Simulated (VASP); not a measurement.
# MgS in VASP: how settings move the PBE single point

The PBE single point of MgS (zincblende), under -0.5 % strain along [111] alone is repeated with altered inputs. Which of them can be trusted? This is a trial cell built on a prototype, not taken from a measured structure, and it needn't be the compound's ground state.

The runs shown are made with VASP 6.6.1. PAW datasets, plane waves. All values are calculated for a non-magnetic cell, which may be hypothetical.

### Step 1. Starting point

The cell comes from an earlier relaxation with r2SCAN in another program, then strained, with the atoms relaxed again.

The symmetry is R3m (No. 160, trigonal); a = 4.003 Å, c = 9.757 Å in the conventional setting, 22.57 Å³ an atom. Around Mg lie 4 S at 2.45 Å; around S lie 4 Mg at 2.45 Å.

Structure file:

```xyz
2
Lattice="-0.0094 2.8214 2.8214 2.8214 -0.0094 2.8214 2.8214 2.8214 -0.0094" Properties=species:S:1:pos:R:3 pbc="T T T"
Mg   -0.0018   -0.0018   -0.0018
S     1.4101    1.4101    1.4101
```

### Step 2. Baseline

The input, INCAR:

```
ENCUT = 520.000000
SIGMA = 0.020000
EDIFF = 1.00e-07
GGA = PE
PREC = Accurate
IBRION = -1
ISIF = 2
ISMEAR = -1
NBANDS = 11
NELM = 120
NSW = 0
LASPH = .TRUE.
LCHARG = .TRUE.
LELF = .TRUE.
LWAVE = .FALSE.
LREAL = .FALSE.
```

The input, KPOINTS:

```
KPOINTS created by Atomic Simulation Environment
0
Gamma
8 8 8
0 0 0
```

The input, POSCAR:

```
Mg S
 1.0000000000000000
    -0.0094362561000000    2.8214405849999999    2.8214405849999999
     2.8214405849999999   -0.0094362561000000    2.8214405849999999
     2.8214405849999999    2.8214405849999999   -0.0094362561000000
 Mg  S
   1   1
Cartesian
 -0.0017857469557495 -0.0017857469557495 -0.0017857469557495
  1.4101469754307498  1.4101469754307496  1.4101469754307496
```

A file KPOINTS_OPT adds named points for the levels; it doesn't enter the self-consistent loop.

Potentials: the recommended PBE PAW datasets, 8 valence electrons.

Started as:

```sh
mpirun -np 1 vasp_std
```

The closing lines of the self-consistent loop in OSZICAR:

```text
DAV:  11    -0.846894871619E+01   -0.51949E-05   -0.54647E-05  1736   0.302E-02    0.545E-02
DAV:  12    -0.846895016143E+01   -0.14452E-05   -0.67847E-06  1628   0.129E-02    0.663E-03
DAV:  13    -0.846895015483E+01    0.66017E-08   -0.30272E-07  1773   0.276E-03
   1 F= -.84689502E+01 E0= -.84689502E+01  d E =-.270393E-11
```

It took 25 s on 1 MPI rank of Intel Xeon Platinum 8488C, shared host; peak memory 0.21 GiB.

Values of the reference: energy (σ→0) -8.4690 eV, pressure 1.23 GPa, gap on the mesh 3.46 eV.

### Step 3. Altered input 1

The input, INCAR:

```
ENCUT = 520.000000
SIGMA = 0.020000
EDIFF = 1.00e-07
GGA = PE
PREC = Accurate
IBRION = -1
ISIF = 2
ISMEAR = -1
NBANDS = 11
NSW = 0
LASPH = .TRUE.
LCHARG = .FALSE.
LWAVE = .FALSE.
LREAL = .FALSE.
IVDW = 10
ALGO = Conjugate
NELM = 62
```

KPOINTS is that of step 2.

POSCAR is that of step 2.

Started as:

```sh
mpirun -np 1 vasp_std
```

Standard output, without the iteration lines:

```text
POSCAR found type information on POSCAR MgS
 POSCAR found :  2 types and       2 ions
 LDA part: xc-table for (Slater+PW92), standard interpolation
 POSCAR, INCAR and KPOINTS ok, starting setup
 FFT: planning ... GRIDC
 FFT: planning ... GRID_SOFT
 FFT: planning ... GRID
 WAVECAR not read
 entering main loop
 gam= 0.000 g(H,U,f)=  0.128E+01 0.729E+00 0.143E-09 ort(H,U,f) = 0.000E+00 0.000E+00 0.000E+00
 gam= 0.000 trial= 0.400  step=  0.5534 mean=  0.4000
 gam= 0.049 g(H,U,f)=  0.612E-01 0.377E-01 0.272E-14 ort(H,U,f) =-0.173E+00 0.171E+00 0.962E-14
 gam= 0.049 trial= 0.415  step=  0.9685 mean=  0.4153
 gam= 0.170 g(H,U,f)=  0.148E-01 0.199E-02 0.631E-12 ort(H,U,f) =-0.112E-01 0.107E-01 0.296E-11
 gam= 0.170 trial= 0.471  step=  0.8279 mean=  0.4707
 gam= 0.109 g(H,U,f)=  0.177E-02 0.623E-04 0.413E-13 ort(H,U,f) =-0.655E-03 0.639E-03 0.427E-12
 gam= 0.109 trial= 0.506  step=  0.7816 mean=  0.5064
 gam= 0.086 g(H,U,f)=  0.155E-03 0.279E-05 0.325E-18 ort(H,U,f) =-0.120E-04 0.818E-05 0.438E-18
 gam= 0.086 trial= 0.534  step=  0.7937 mean=  0.5339
 gam= 0.103 g(H,U,f)=  0.154E-04 0.838E-06 0.904E-19 ort(H,U,f) =-0.398E-05 0.180E-05 0.188E-18
 gam= 0.103 trial= 0.560  step=  0.8824 mean=  0.5599
 gam= 0.123 g(H,U,f)=  0.184E-05 0.164E-06 0.200E-19 ort(H,U,f) = 0.161E-06 0.430E-06 0.519E-19
 gam= 0.123 trial= 0.592  step=  0.8243 mean=  0.5921
 gam= 0.106 g(H,U,f)=  0.176E-06 0.353E-07 0.463E-20 ort(H,U,f) = 0.106E-06 0.980E-07 0.128E-19
 gam= 0.106 trial= 0.615  step=  1.0025 mean=  0.6153
 gam= 0.173 g(H,U,f)=  0.317E-07 0.495E-08 0.600E-21 ort(H,U,f) =-0.290E-07 0.164E-07 0.217E-20
 gam= 0.173 trial= 0.654  step=  0.9163 mean=  0.6541
 gam= 0.146 g(H,U,f)=  0.485E-08 0.503E-09 0.520E-22 ort(H,U,f) =-0.998E-09 0.232E-08 0.274E-21
 gam= 0.146 trial= 0.680  step= -1.4147 mean=  0.6803
  continued last = 1.531  step=  1.3113 harm=  1.5313 4th-ord=  1.3113
  continued last = 1.020  step=  1.5330 harm=  1.5330 4th-ord=  1.9854
  continued last = 2.296  step=  1.5055 harm=  1.5305 4th-ord=  1.5324 spline=  1.5055
  steps along line     -0.68029E-04   0.68029E-04   0.68029E+00   0.15307E+01   0.10204E+01   0.22960E+01
  energies along line   0.37697E-12  -0.37697E-12  -0.46761E-08  -0.67657E-08  -0.60106E-08  -0.50649E-08
 final diagonalization occupied
```

OSZICAR:

```text
N       E                     dE             d eps       ncg     rms           ort
DAV:   1     0.247677159626E+02    0.24768E+02   -0.39103E+03   715   0.657E+02
DAV:   2    -0.698815026274E+01   -0.31756E+02   -0.30194E+02   715   0.999E+01
DAV:   3    -0.896860318232E+01   -0.19805E+01   -0.19772E+01   715   0.270E+01
DAV:   4    -0.898531283556E+01   -0.16710E-01   -0.16708E-01   715   0.297E+00
DAV:   5    -0.898550979594E+01   -0.19696E-03   -0.19696E-03   715   0.319E-01
SDA:   6    -0.785883064284E+01    0.11267E+01   -0.19696E-03   715   0.201E+01   0.000E+00
CGA:   7    -0.841349071456E+01   -0.55466E+00   -0.55524E+00   715   0.990E-01  -0.264E-02
CGA:   8    -0.846125315148E+01   -0.47762E-01   -0.47857E-01   715   0.168E-01  -0.492E-03
CGA:   9    -0.846816529196E+01   -0.69121E-02   -0.69146E-02   715   0.183E-02  -0.158E-04
CGA:  10    -0.846887991463E+01   -0.71462E-03   -0.71515E-03   715   0.158E-03  -0.381E-05
CGA:  11    -0.846894201382E+01   -0.62099E-04   -0.62382E-04   715   0.162E-04  -0.218E-05
CGA:  12    -0.846894916668E+01   -0.71529E-05   -0.70575E-05   715   0.200E-05   0.591E-06
CGA:  13    -0.846895004533E+01   -0.87866E-06   -0.85499E-06   715   0.211E-06   0.204E-06
CGA:  14    -0.846895015964E+01   -0.11431E-06   -0.11675E-06   715   0.366E-07  -0.126E-07
CGA:  15    -0.846895017560E+01   -0.15954E-07   -0.15776E-07   715   0.535E-08   0.132E-08
   1 F= -.87108213E+01 E0= -.87108213E+01  d E =-.167500E-11
```

Parts of OUTCAR:

```text
k-points           NKPTS =     65   k-points in BZ     NKDIM =     65   number of bands    NBANDS=     11

   NELECT =       8.0000    total number of electrons

   dimension x,y,z NGX =    30 NGY =   30 NGZ =   30
   dimension x,y,z NGXF=    60 NGYF=   60 NGZF=   60

  energy-cutoff  :      520.00
  volume of cell :       45.15
      direct lattice vectors                 reciprocal lattice vectors
    -0.009436256  2.821440585  2.821440585    -0.176327868  0.176919573  0.176919573
     2.821440585 -0.009436256  2.821440585     0.176919573 -0.176327868  0.176919573
     2.821440585  2.821440585 -0.009436256     0.176919573  0.176919573 -0.176327868

 k-points in reciprocal lattice and weights: KPOINTS created by Atomic Simulation Env
   0.00000000  0.00000000  0.00000000       0.002
   0.12500000 -0.00000000 -0.00000000       0.012
   0.25000000 -0.00000000 -0.00000000       0.012
   0.37500000 -0.00000000 -0.00000000       0.012
   0.50000000 -0.00000000 -0.00000000       0.006
   0.12500000  0.12500000 -0.00000000       0.012
   0.25000000  0.12500000 -0.00000000       0.023
   0.37500000  0.12500000 -0.00000000       0.023
[... 57 more k-points ...]

 E-fermi :   1.5481

 k-point     1 :       0.0000    0.0000    0.0000
  band No.  band energies     occupation
      1     -10.1893      2.00000
      2       1.0849      2.00000
      3       1.0849      2.00000
      4       1.1140      2.00000
      5       4.5774      0.00000
      6       9.0356      0.00000
      7       9.0356      0.00000
      8       9.1021      0.00000
      9      11.9363      0.00000
     10      11.9363      0.00000
     11      14.8598      0.00000

 k-point     2 :       0.1250   -0.0000   -0.0000
  band No.  band energies     occupation
      1     -10.1014      2.00000
      2       0.4067      2.00000
      3       1.0327      2.00000
      4       1.0571      2.00000
      5       5.2386      0.00000
      6       8.8570      0.00000
      7       9.2140      0.00000
      8       9.2711      0.00000
      9      11.4744      0.00000
     10      11.4888      0.00000
     11      14.2460      0.00000

 k-point     3 :       0.2500   -0.0000   -0.0000
  band No.  band energies     occupation
      1      -9.8739      2.00000
      2      -0.7684      2.00000
      3       0.9147      2.00000
      4       0.9354      2.00000
      5       6.0944      0.00000
      6       8.8981      0.00000
      7       9.2565      0.00000
      8       9.2982      0.00000
      9      11.5141      0.00000
     10      11.5603      0.00000
     11      13.3828      0.00000

 k-point     4 :       0.3750   -0.0000   -0.0000
  band No.  band energies     occupation
      1      -9.6193      2.00000
      2      -1.6983      2.00000
      3       0.8064      2.00000
      4       0.8239      2.00000
      5       6.2675      0.00000
      6       8.9024      0.00000
      7       8.9377      0.00000
      8       9.4756      0.00000
      9      12.8027      0.00000
     10      12.8675      0.00000
     11      13.3829      0.00000

[... the tables of k-points 5 to 65 left out ...]

  Total      -0.04315    -0.04315    -0.04315     0.02711     0.02711     0.02711
  in kB      -1.53133    -1.53133    -1.53133     0.96216     0.96216     0.96216
  external pressure =       -1.53 kB  Pullay stress =        0.00 kB

 POSITION                                       TOTAL-FORCE (eV/Angst)
 -----------------------------------------------------------------------------------
      5.63166      5.63166      5.63166        -0.000906     -0.000906     -0.000906
      1.41015      1.41015      1.41015         0.000906      0.000906      0.000906
 -----------------------------------------------------------------------------------
    total drift:                               -0.000029     -0.000029     -0.000029

  FREE ENERGIE OF THE ION-ELECTRON SYSTEM (eV)
  ---------------------------------------------------
  free  energy   TOTEN  =        -8.7108212795 eV

  energy  without entropy=       -8.7108212795  energy(sigma->0) =       -8.71082128
```

Wall time 27 s (1 MPI rank of Intel Xeon Platinum 8488C, shared host); peak memory 0.21 GiB.

Changed: IVDW = 10, ALGO = Conjugate, NELM = 62. The run ends normally. Its total energy is on another scale than the reference's; the pressure goes from 1.2 to -0.2 GPa. The dispersion term adds attraction between the atoms and leaves the bands as they are.

### Step 4. Altered input 2

The input, INCAR:

```
ENCUT = 520.000000
SIGMA = 0.020000
EDIFF = 1.00e-07
GGA = PE
PREC = Accurate
IBRION = -1
ISIF = 2
ISMEAR = -1
NBANDS = 11
NSW = 0
LASPH = .TRUE.
LCHARG = .FALSE.
LWAVE = .FALSE.
LREAL = .FALSE.
ISYM = 1
IVDW = 10
NELM = 98
```

KPOINTS is that of step 2.

POSCAR is that of step 2.

Started as:

```sh
mpirun -np 1 vasp_std
```

Printed to the terminal (iteration lines stand in OSZICAR):

```text
POSCAR found type information on POSCAR MgS
 POSCAR found :  2 types and       2 ions
 LDA part: xc-table for (Slater+PW92), standard interpolation
 POSCAR, INCAR and KPOINTS ok, starting setup
 FFT: planning ... GRIDC
 FFT: planning ... GRID_SOFT
 FFT: planning ... GRID
 WAVECAR not read
 entering main loop
```

OSZICAR:

```text
N       E                     dE             d eps       ncg     rms          rms(c)
DAV:   1     0.247677159626E+02    0.24768E+02   -0.33719E+03  1446   0.575E+02
DAV:   2    -0.698815026274E+01   -0.31756E+02   -0.30194E+02  1718   0.999E+01
DAV:   3    -0.896860318232E+01   -0.19805E+01   -0.19772E+01  1765   0.270E+01
DAV:   4    -0.898531283556E+01   -0.16710E-01   -0.16708E-01  1709   0.297E+00
DAV:   5    -0.898550979594E+01   -0.19696E-03   -0.19696E-03  1834   0.319E-01    0.405E+00
DAV:   6    -0.849673823795E+01    0.48877E+00   -0.12204E+00  1568   0.411E+00    0.312E+00
DAV:   7    -0.846201270243E+01    0.34726E-01   -0.27010E-01  1703   0.212E+00    0.244E+00
DAV:   8    -0.846960783808E+01   -0.75951E-02   -0.23310E-02  1547   0.922E-01    0.137E+00
DAV:   9    -0.846873814288E+01    0.86970E-03   -0.24021E-03  1590   0.243E-01    0.439E-01
DAV:  10    -0.846894352125E+01   -0.20538E-03   -0.66396E-04  1580   0.121E-01    0.905E-02
DAV:  11    -0.846894871621E+01   -0.51950E-05   -0.54647E-05  1736   0.302E-02    0.545E-02
DAV:  12    -0.846895016145E+01   -0.14452E-05   -0.67847E-06  1628   0.129E-02    0.663E-03
DAV:  13    -0.846895015481E+01    0.66414E-08   -0.30272E-07  1773   0.276E-03
   1 F= -.87108213E+01 E0= -.87108213E+01  d E =-.270393E-11
```

From OUTCAR:

```text
k-points           NKPTS =     65   k-points in BZ     NKDIM =     65   number of bands    NBANDS=     11

   NELECT =       8.0000    total number of electrons

   dimension x,y,z NGX =    30 NGY =   30 NGZ =   30
   dimension x,y,z NGXF=    60 NGYF=   60 NGZF=   60

  energy-cutoff  :      520.00
  volume of cell :       45.15
      direct lattice vectors                 reciprocal lattice vectors
    -0.009436256  2.821440585  2.821440585    -0.176327868  0.176919573  0.176919573
     2.821440585 -0.009436256  2.821440585     0.176919573 -0.176327868  0.176919573
     2.821440585  2.821440585 -0.009436256     0.176919573  0.176919573 -0.176327868

 k-points in reciprocal lattice and weights: KPOINTS created by Atomic Simulation Env
   0.00000000  0.00000000  0.00000000       0.002
   0.12500000 -0.00000000 -0.00000000       0.012
   0.25000000 -0.00000000 -0.00000000       0.012
   0.37500000 -0.00000000 -0.00000000       0.012
   0.50000000 -0.00000000 -0.00000000       0.006
   0.12500000  0.12500000 -0.00000000       0.012
   0.25000000  0.12500000 -0.00000000       0.023
   0.37500000  0.12500000 -0.00000000       0.023
[... 57 more k-points ...]

 E-fermi :   1.5381

 k-point     1 :       0.0000    0.0000    0.0000
  band No.  band energies     occupation
      1     -10.1893      2.00000
      2       1.0848      2.00000
      3       1.0848      2.00000
      4       1.1139      2.00000
      5       4.5774      0.00000
      6       9.0356      0.00000
      7       9.0356      0.00000
      8       9.1021      0.00000
      9      11.9363      0.00000
     10      11.9363      0.00000
     11      14.8596      0.00000

 k-point     2 :       0.1250   -0.0000   -0.0000
  band No.  band energies     occupation
      1     -10.1015      2.00000
      2       0.4066      2.00000
      3       1.0326      2.00000
      4       1.0570      2.00000
      5       5.2386      0.00000
      6       8.8570      0.00000
      7       9.2140      0.00000
      8       9.2711      0.00000
      9      11.4744      0.00000
     10      11.4888      0.00000
     11      14.2460      0.00000

 k-point     3 :       0.2500   -0.0000   -0.0000
  band No.  band energies     occupation
      1      -9.8740      2.00000
      2      -0.7684      2.00000
      3       0.9146      2.00000
      4       0.9354      2.00000
      5       6.0944      0.00000
      6       8.8981      0.00000
      7       9.2565      0.00000
      8       9.2982      0.00000
      9      11.5141      0.00000
     10      11.5603      0.00000
     11      13.3828      0.00000

 k-point     4 :       0.3750   -0.0000   -0.0000
  band No.  band energies     occupation
      1      -9.6194      2.00000
      2      -1.6984      2.00000
      3       0.8064      2.00000
      4       0.8239      2.00000
      5       6.2676      0.00000
      6       8.9024      0.00000
      7       8.9377      0.00000
      8       9.4755      0.00000
      9      12.8027      0.00000
     10      12.8675      0.00000
     11      13.3829      0.00000

[... the tables of k-points 5 to 65 left out ...]

  Total      -0.04260    -0.04260    -0.04260     0.02713     0.02713     0.02713
  in kB      -1.51170    -1.51170    -1.51170     0.96276     0.96276     0.96276
  external pressure =       -1.51 kB  Pullay stress =        0.00 kB

 POSITION                                       TOTAL-FORCE (eV/Angst)
 -----------------------------------------------------------------------------------
      5.63166      5.63166      5.63166        -0.000908     -0.000908     -0.000908
      1.41015      1.41015      1.41015         0.000908      0.000908      0.000908
 -----------------------------------------------------------------------------------
    total drift:                               -0.000030     -0.000030     -0.000030

  FREE ENERGIE OF THE ION-ELECTRON SYSTEM (eV)
  ---------------------------------------------------
  free  energy   TOTEN  =        -8.7108212588 eV

  energy  without entropy=       -8.7108212587  energy(sigma->0) =       -8.71082126
```

Wall time 28 s (1 MPI rank of Intel Xeon Platinum 8488C, shared host); peak memory 0.19 GiB.

Changed: ISYM = 1, IVDW = 10, NELM = 98. The run ends normally. Its total energy is on another scale than the reference's; the pressure goes from 1.2 to -0.2 GPa. The dispersion term adds attraction between the atoms and leaves the bands as they are.

(Continued in part 2 of 2.)
